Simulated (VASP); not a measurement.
Here is the system:

```yaml
crystal:
  lattice:
    - [-1.96379, 1.96379, 6.32518]
    - [1.96379, -1.96379, 6.32518]
    - [1.96379, 1.96379, -6.32518]
  atoms:
    - { symbol: Ba, position: [0.00000, 0.00000, 0.00000] }
    - { symbol: Cu, position: [0.75000, 0.25000, 0.50000] }
    - { symbol: Cu, position: [0.25000, 0.75000, 0.50000] }
    - { symbol: S, position: [0.63967, 0.63967, 0.00000] }
    - { symbol: S, position: [0.36033, 0.36033, 0.00000] }
```

The numbers are results of PBE GGA, VASP's PBE PAW potentials (set 64) (plane waves; VASP), not measurements. Settings: 400 eV cut-off, 7×7×7 Γ-centred mesh, Gaussian smearing of 0.050 eV, potentials Ba_sv Cu S.

What does the run give for the energy per atom (σ→0)?

```json
{
  "energy per atom (σ→0)": "-4.440 eV/atom"
}
```

Total energies compare only between runs with the same potentials, cut-off and functional.

The structure comes from a computed database's BaCu2S2 entry (I4/mmm); how it stands against other phases isn't given here. It was relaxed first.
